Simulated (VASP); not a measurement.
VASP input:

### INCAR
```
SYSTEM = HgSe
PREC = Accurate
ENCUT = 400
EDIFF = 1E-6
NELM = 100
ALGO = Normal
LREAL = .FALSE.
LASPH = .TRUE.
ISMEAR = 0
SIGMA = 0.05
GGA = PE
LMAXMIX = 6
LWAVE = .FALSE.
LCHARG = .FALSE.
ISIF = 2
IBRION = 2
NSW = 40
EDIFFG = -0.01
```

File POSCAR:
```
HgSe
1
    0.0000000000     3.0400000000     3.0400000000
    3.0400000000     0.0000000000     3.0400000000
    3.0400000000     3.0400000000     0.0000000000
Hg Se
1 1
Selective dynamics
Direct
 -0.0115131579   0.0115131579   0.0279605263 F F F
  0.2500000000   0.2500000000   0.2500000000 F F F
```

File KPOINTS:
```
Automatic mesh
0
Gamma
6 6 6
0 0 0
```

POTCAR, in this order: Hg Se (PBE.64 set). Program: vasp_std.

What VASP printed:

**standard output**
```
 POSCAR found type information on POSCAR HgSe
 POSCAR found :  2 types and       2 ions
 Reading from existing POTCAR
 Reading from existing POTCAR
 LDA part: xc-table for (Slater+PW92), standard interpolation
 POSCAR, INCAR and KPOINTS ok, starting setup
 WAVECAR not read
 entering main loop
       N       E                     dE             d eps       ncg     rms          rms(c)
DAV:   1     0.976704461453E+02    0.97670E+02   -0.75291E+03  2944   0.999E+02
DAV:   2    -0.424911533134E+00   -0.98095E+02   -0.93624E+02  3337   0.258E+02
DAV:   3    -0.426985434568E+01   -0.38449E+01   -0.38316E+01  3447   0.524E+01
DAV:   4    -0.428839023166E+01   -0.18536E-01   -0.18533E-01  3207   0.375E+00
DAV:   5    -0.428849316325E+01   -0.10293E-03   -0.10293E-03  3447   0.263E-01    0.858E+00
DAV:   6    -0.398177863394E+01    0.30671E+00   -0.63594E-01  4179   0.124E+01    0.652E+00
DAV:   7    -0.397007545495E+01    0.11703E-01   -0.14786E-01  3182   0.320E+00    0.279E+00
DAV:   8    -0.396911668479E+01    0.95877E-03   -0.19337E-02  3087   0.203E+00    0.246E-01
DAV:   9    -0.396891759421E+01    0.19909E-03   -0.24785E-03  3367   0.802E-01    0.103E-01
DAV:  10    -0.396891568891E+01    0.19053E-05   -0.21305E-04  3147   0.220E-01    0.324E-02
DAV:  11    -0.396893250728E+01   -0.16818E-04   -0.57183E-05  2957   0.879E-02    0.157E-02
DAV:  12    -0.396893027524E+01    0.22320E-05   -0.14423E-05  3497   0.610E-02    0.541E-03
DAV:  13    -0.396893057613E+01   -0.30089E-06   -0.15028E-06  2341   0.848E-03
   1 F= -.39689306E+01 E0= -.39688131E+01  d E =-.396893E+01
 reached required accuracy - stopping structural energy minimisation
```

### OUTCAR
```
------------------------ aborting loop because EDIFF is reached ----------------------------------------
  FORCE on cell =-STRESS in cart. coord.  units (eV):
  Direction    XX          YY          ZZ          XY          YZ          ZX
  --------------------------------------------------------------------------------------
  Total        1.7783940      1.9101575      1.9384946      0.1278671      0.8264421      0.3615697
  in kB       50.7093247     54.4664442     55.2744499      3.6460154     23.5652622     10.3098382
  external PRESSURE =      53.4834063 kB  Pullay stress =       0.0000000 kB
  volume of cell :       56.19
      direct lattice vectors                 reciprocal lattice vectors
     0.000000000  3.040000000  3.040000000    -0.164473684  0.164473684  0.164473684
     3.040000000  0.000000000  3.040000000     0.164473684 -0.164473684  0.164473684
     3.040000000  3.040000000  0.000000000     0.164473684  0.164473684 -0.164473684
  FREE ENERGIE OF THE ION-ELECTRON SYSTEM (eV)
  ---------------------------------------------------
  free  energy   TOTEN  =        -3.9689305761 eV

  energy  without entropy=       -3.9686955707  energy(sigma->0) =       -3.96881307

 reached required accuracy - stopping structural energy minimisation
```
(Selected blocks of OUTCAR.)

Problem. The run ends quietly. Is anything wrong with it?

Solution. The cause: selective dynamics freezes every atom. The run ends without an error. Against the sound run, the energy per atom (σ→0) rises by 0.017 eV/atom; the pressure goes up by 0.37 GPa; the band gap rises by 0.06 eV. To mend it, correct POSCAR.
### POSCAR
```
HgSe
1
    0.0000000000     3.0400000000     3.0400000000
    3.0400000000     0.0000000000     3.0400000000
    3.0400000000     3.0400000000     0.0000000000
Hg Se
1 1
Direct
 -0.0115131579   0.0115131579   0.0279605263
  0.2500000000   0.2500000000   0.2500000000
```
The mended run (PBE GGA, plane waves, VASP's PBE PAW potentials (set 64)) converges, and its OSZICAR ends with
```
   7 F= -.40032108E+01 E0= -.40030323E+01  d E =-.226984E-04
```

The compound is HgSe in the zinc blende structure. The cell was not relaxed at this level, atoms are displaced from their ideal sites.
